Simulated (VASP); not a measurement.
# ZrReF (P-6m2) in VASP: reference runs

Aim: a first look at ZrReF with PBE, on the cell as given.

Program: VASP 6.6.1. These are calculated values, not measurements. Logs are shortened: lines on timing, memory, paths and dates and some standing lists are left out, and cuts for length are marked.

### Step 1. The structure

Symmetry: P-6m2, No. 187, hexagonal system. The conventional cell has a = 3.530 Å, b = 3.530 Å, c = 3.877 Å, α = 90.00°, β = 90.00°, γ = 120.00°. Around Zr (site symmetry -6m2) lie 6 F at 2.81 Å and 6 Re at 2.81 Å. Re (site symmetry -6m2) is surrounded by 3 F at 2.04 Å. F (site symmetry -6m2) has 3 Re at 2.04 Å as nearest neighbours.

The cell was built by a generator and needn't be a form met in nature.

### Step 2. Single point, PBE

The input, INCAR:

```
PREC = Accurate
ENCUT = 520
EDIFF = 1E-7
ISMEAR = -1
SIGMA = 0.05
LREAL = False
LASPH = True
NELM = 100
ALGO = Normal
ISIF = 2
LWAVE = False
LCHARG = False
GGA = PE
NBANDS = 20
```

The input, KPOINTS:

```
regular mesh
0
Gamma
  9 9 7
```

The input, POSCAR:

```
ZrReF
1.0
    3.5301645500      0.0000000000      0.0000000000
   -1.7650822800      3.0572121800      0.0000000000
    0.0000000000      0.0000000000      3.8773875700
Zr Re F
1 1 1
Direct
    0.6666666700      0.3333333300      0.5000000000
    0.0000000000      0.0000000000      0.0000000000
    0.3333333300      0.6666666700      0.0000000000
```

Potentials or basis: VASP PAW PBE potentials, release 64 (Zr_sv, Re, F).

Command:

```console
$ cat potpaw_PBE.64/Zr_sv/POTCAR potpaw_PBE.64/Re/POTCAR potpaw_PBE.64/F/POTCAR > POTCAR
$ mpirun -np 1 vasp_std > vasp.out
```

OUTCAR:

```text
PREC = Accurate
   ENCUT = 520
   EDIFF = 1E-7
   ISMEAR = -1
   LREAL = False
   LASPH = True
   NELM = 100
   ISIF = 2
   GGA = PE

 ion  position               nearest neighbor table
   1  0.667  0.333  0.500-   3 2.81   3 2.81   3 2.81   3 2.81   2 2.81   2 2.81   2 2.81   2 2.81
                             2 2.81   2 2.81   3 2.81   3 2.81
   2  0.000  0.000  0.000-   3 2.04   3 2.04   3 2.04   1 2.81   1 2.81   1 2.81   1 2.81   1 2.81
                             1 2.81
   3  0.333  0.667  0.000-   2 2.04   2 2.04   2 2.04   1 2.81   1 2.81   1 2.81   1 2.81   1 2.81
                             1 2.81

  LATTYP: Found a hexagonal cell.
 ALAT       =     3.5301645500
 C/A-ratio  =     1.0983588768

  Lattice vectors:

 A1 = (   3.5301645500,   0.0000000000,   0.0000000000)
 A2 = (  -1.7650822800,   3.0572121800,   0.0000000000)
 A3 = (   0.0000000000,   0.0000000000,   3.8773875700)

Analysis of symmetry for initial positions (statically):
=====================================================================
 Subroutine PRICEL returns:
 Original cell was already a primitive cell.

 Routine SETGRP: Setting up the symmetry group for a
 hexagonal supercell.

 Subroutine GETGRP returns: Found 12 space group operations
 (whereof 12 operations were pure point group operations)
 out of a pool of 24 trial point group operations.

The static configuration has the point symmetry D_3h.

Analysis of symmetry for dynamics (positions and initial velocities):
=====================================================================
 Subroutine PRICEL returns:
 Original cell was already a primitive cell.

 Routine SETGRP: Setting up the symmetry group for a
 hexagonal supercell.

 Subroutine GETGRP returns: Found 12 space group operations
 (whereof 12 operations were pure point group operations)
 out of a pool of 24 trial point group operations.

The dynamic configuration has the point symmetry D_3h.

 Subroutine INISYM returns: Found 12 space group operations
 (whereof 12 operations are pure point group operations),
 and found     1 'primitive' translations

----------------------------------------------------------------------------------------

                                     Primitive cell

  volume of cell :      41.8466

  direct lattice vectors                    reciprocal lattice vectors
     3.530164550  0.000000000  0.000000000     0.283272914  0.163547694  0.000000000
    -1.765082280  3.057212180  0.000000000     0.000000000  0.327095387  0.000000000
     0.000000000  0.000000000  3.877387570     0.000000000  0.000000000  0.257905608

  length of vectors
     3.530164550  3.530164553  3.877387570     0.327095387  0.327095387  0.257905608

  position of ions in fractional coordinates (direct lattice)
     0.666666670  0.333333330  0.500000000
     0.000000000  0.000000000  0.000000000
     0.333333330  0.666666670  0.000000000

  ion indices of the primitive-cell ions
   primitive index   ion index
                 1           1
                 2           2
                 3           3

----------------------------------------------------------------------------------------

 KPOINTS: regular mesh

Automatic generation of k-mesh.
 Grid dimensions read from file:
 generate k-points for:    9    9    7

 Generating k-lattice:

  Cartesian coordinates                     Fractional coordinates (reciprocal lattice)
     0.031474768  0.018171966  0.000000000     0.111111111  0.000000000  0.000000000
     0.000000000  0.036343932  0.000000000     0.000000000  0.111111111  0.000000000
     0.000000000  0.000000000  0.036843658     0.000000000  0.000000000  0.142857143

  Length of vectors
     0.036343932  0.036343932  0.036843658

  Shift w.r.t. Gamma in fractional coordinates (k-lattice)
     0.000000000  0.000000000  0.000000000

 Subroutine IBZKPT returns following result:
 ===========================================

 Found     48 irreducible k-points:

 Following reciprocal coordinates:
            Coordinates               Weight
  0.000000  0.000000  0.000000      1.000000
  0.111111  0.000000  0.000000      6.000000
  0.222222  0.000000  0.000000      6.000000
  0.333333  0.000000  0.000000      6.000000
  0.444444  0.000000  0.000000      6.000000
  0.111111  0.111111  0.000000      6.000000
[... 16 lines left out ...]
  0.333333  0.222222  0.142857     24.000000
  0.333333  0.333333  0.142857      4.000000
 [... further k-points ...]
   k-points           NKPTS =     48   k-points in BZ     NKDIM =     48   number of bands    NBANDS=     20
   number of dos      NEDOS =    301   number of ions     NIONS =      3
   total plane-waves  NPLWV =  23520
   dimension x,y,z NGX =    28 NGY =   28 NGZ =   30
   dimension x,y,z NGXF=    56 NGYF=   56 NGZF=   60
   ions per type =               1   1   1
   NGX,Y,Z   is equivalent  to a cutoff of  13.19, 13.19, 12.86 a.u.
   NGXF,Y,Z  is equivalent  to a cutoff of  26.37, 26.37, 25.73 a.u.
 SYSTEM =  unknown system
   PREC   = accura    normal or accurate (medium, high low for compatibility)
   ISTART =      0    job   : 0-new  1-cont  2-samecut
   ICHARG =      2    charge: 1-file 2-atom 10-const
   ISPIN  =      1    spin polarized calculation?
   LNONCOLLINEAR =      F non collinear calculations
   LSORBIT =      F    spin-orbit coupling
   LASPH  =      T    aspherical Exc in radial PAW
   ENCUT  =  520.0 eV  38.22 Ry    6.18 a.u.   6.56  6.56  7.21*2*pi/ulx,y,z
   NELM   =    100;   NELMIN=  2; NELMDL= -5     # of ELM steps
   EDIFF  = 0.1E-06   stopping-criterion for ELM
   LREAL  =      F    real-space projection
   EDIFFG = 0.1E-05   stopping-criterion for IOM
   NSW    =      0    number of steps for IOM
   IBRION =     -1    ionic relax: 0-MD 1-quasi-New 2-CG
   NFREE  =      0    steps in history (QN), initial steepest desc. (CG)
   ISIF   =      2    stress and relaxation
   ISYM   =      2    0-nonsym 1-usesym 2-fastsym
   POTIM  = 0.5000    time-step for ionic-motion
   TEBEG  =    0.0;   TEEND  =   0.0 temperature during run
   PSTRESS=    0.0 pullay stress
   NELECT =      26.0000    total number of electrons
   NUPDOWN=      -1.0000    fix difference up-down
   EMIN   =  10.00;   EMAX   =-10.00  energy-range for DOS
   EFERMI =   0.00;   METHOD = LEGACY
   ISMEAR =    -1;   SIGMA  =   0.05  broadening in eV -4-tet -1-fermi 0-gaus
   EFERMI_NEDOS =   21; number of points for ismear=-14 and -15
   IALGO  =     38    algorithm
   IMIX   =      4    mixing-type and parameters
     AMIX     =   0.40;   BMIX     =  1.00
     AMIX_MAG =   1.60;   BMIX_MAG =  1.00
  volume/ion in A,a.u.               =      13.95        94.13
  Fermi-wavevector in a.u.,A,eV,Ry     =   1.396945  2.639844 26.551169  1.951456
  Thomas-Fermi vector in A             =   2.520250
   LORBIT       =      0    0 simple, 1 ext, 2 COOP (PROOUT), +10 PAW based schemes
   GGA     = PE    functional components
   LHFCALC =     F    Hartree Fock is set to
   AEXX    =    0.0000 exact exchange contribution
   IVDW    =     0    specifies the selected vdW correction
   LEPSILON=     F    determine dielectric tensor
   LRPA    =     F    only Hartree local field effects (RPA)
 non-spin polarized calculation
  energy-cutoff  :      520.00
  volume of cell :       41.85
 maximum number of plane-waves:      1160
 NGX is ok and might be reduce to    28
   NGX = 13   NGY = 13   NGZ = 15

 number of electron      25.9999999 magnetization

 Free energy of the ion-electron system (eV)
  ---------------------------------------------------
  ext. energy  EPLUGINS =         0.00000000
  ---------------------------------------------------
  free energy    TOTEN  =       -20.96350382 eV

  energy without entropy =      -20.93750732  energy(sigma->0) =      -20.95050557

 E-fermi :   9.3237     XC(G=0): -12.4428

 val. band max:        9.3157221130   @ k =   0.2222   0.2222   0.4286
 cond. band min:       9.3314485137   @ k =   0.1111   0.1111   0.0000
 fundamental gap:      0.0157264007
 Fermi energy:         9.3236526436

 k-point     1 :       0.0000    0.0000    0.0000
  band No.  band energies     occupation
      1     -39.0589      2.00000
      2     -18.5096      2.00000
      3     -17.1608      2.00000
      4     -17.0442      2.00000
      5     -17.0442      2.00000
      6      -1.2222      2.00000
[... 12 lines left out ...]
     19      12.8956      0.00000
     20      16.7269      0.00000

 k-point     2 :       0.1111    0.0000    0.0000
  band No.  band energies     occupation
      1     -39.0549      2.00000
      2     -18.4970      2.00000
      3     -17.1596      2.00000
      4     -17.0622      2.00000
      5     -17.0524      2.00000
      6      -1.3040      2.00000
[... 12 lines left out ...]
     19      13.1498      0.00000
     20      17.0943      0.00000

 k-point     3 :       0.2222    0.0000    0.0000
  band No.  band energies     occupation
      1     -39.0448      2.00000
      2     -18.4658      2.00000
      3     -17.1564      2.00000
      4     -17.1078      2.00000
      5     -17.0732      2.00000
      6      -1.4216      2.00000
[... 12 lines left out ...]
     19      13.7486      0.00000
     20      18.2542      0.00000

 k-point     4 :       0.3333    0.0000    0.0000
  band No.  band energies     occupation
      1     -39.0334      2.00000
      2     -18.4318      2.00000
      3     -17.1597      2.00000
      4     -17.1526      2.00000
      5     -17.0967      2.00000
      6      -1.4226      2.00000
[... 429 lines left out ...]
 k-point    23 :       0.3333    0.2222    0.1429
  band No.  band energies     occupation
      1     -39.0223      2.00000
      2     -18.3503      2.00000
      3     -17.2604      2.00000
      4     -17.1662      2.00000
      5     -17.1188      2.00000
      6      -1.1670      2.00000
[... 12 lines left out ...]
     19      15.0257      0.00000
     20      15.6202      0.00000

 k-point    24 :       0.3333    0.3333    0.1429
  band No.  band energies     occupation
      1     -39.0204      2.00000
      2     -18.3312      2.00000
      3     -17.2829      2.00000
      4     -17.1609      2.00000
      5     -17.1284      2.00000
      6      -1.0849      2.00000
[... 12 lines left out ...]
     19      15.0061      0.00000
     20      15.6691      0.00000

 [... further k-points ...]

------------------------ aborting loop because EDIFF is reached ----------------------------------------

  FORCE on cell =-STRESS in cart. coord.  units (eV):
  Direction    XX          YY          ZZ          XY          YZ          ZX
  --------------------------------------------------------------------------------------
  -------------------------------------------------------------------------------------
  Total       11.2319357     11.2319357      6.4134670     -0.0000000      0.0000000      0.0000000
  in kB      430.0366263    430.0366264    245.5521264     -0.0000007      0.0000000      0.0000000
  external PRESSURE =     368.5417930 kB  Pullay stress =       0.0000000 kB

 VOLUME and BASIS-vectors are now :
 -----------------------------------------------------------------------------
  energy-cutoff  :      520.00
  volume of cell :       41.85
      direct lattice vectors                 reciprocal lattice vectors
     3.530164550  0.000000000  0.000000000     0.283272914  0.163547694  0.000000000
    -1.765082280  3.057212180  0.000000000     0.000000000  0.327095387  0.000000000
     0.000000000  0.000000000  3.877387570     0.000000000  0.000000000  0.257905608

 POSITION                                       TOTAL-FORCE (eV/Angst)
 -----------------------------------------------------------------------------------
      1.76508      1.01907      1.93869        -0.000000     -0.000000      0.000000
      0.00000      0.00000      0.00000        -0.000000      0.000000      0.000000
     -0.00000      2.03814      0.00000         0.000000      0.000000      0.000000
 -----------------------------------------------------------------------------------
    total drift:                                0.000000     -0.000000     -0.000000

  FREE ENERGIE OF THE ION-ELECTRON SYSTEM (eV)
  ---------------------------------------------------
  free  energy   TOTEN  =       -20.9635038162 eV

  energy  without entropy=      -20.9375073213  energy(sigma->0) =      -20.95050557
```

It took 38 s on 1 thread of Intel Xeon 6975P-C (Granite Rapids), shared host; peak memory 0.18 GiB.

What came out:

```yaml
Free_energy: -20.9635 eV
Pressure: 36.9 GPa
Band_gap_on_the_k_mesh: none (metal or under the smearing width)
```

Stress tensor (GPa, compression positive):
```
43.00  0.00  0.00
 0.00 43.00  0.00
 0.00  0.00 24.56
```

Levels at points of the mesh, in eV from the Fermi level:
```csv
k point,band 11,band 12,band 13,band 14,band 15,band 16
"(0.00, 0.00, 0.00)",-1.51,-1.51,0.91,0.91,1.83,1.83
```

Caveat: the pressure on the cell as given is tens of GPa. Spin-orbit coupling is left out, which matters for the levels of Re.
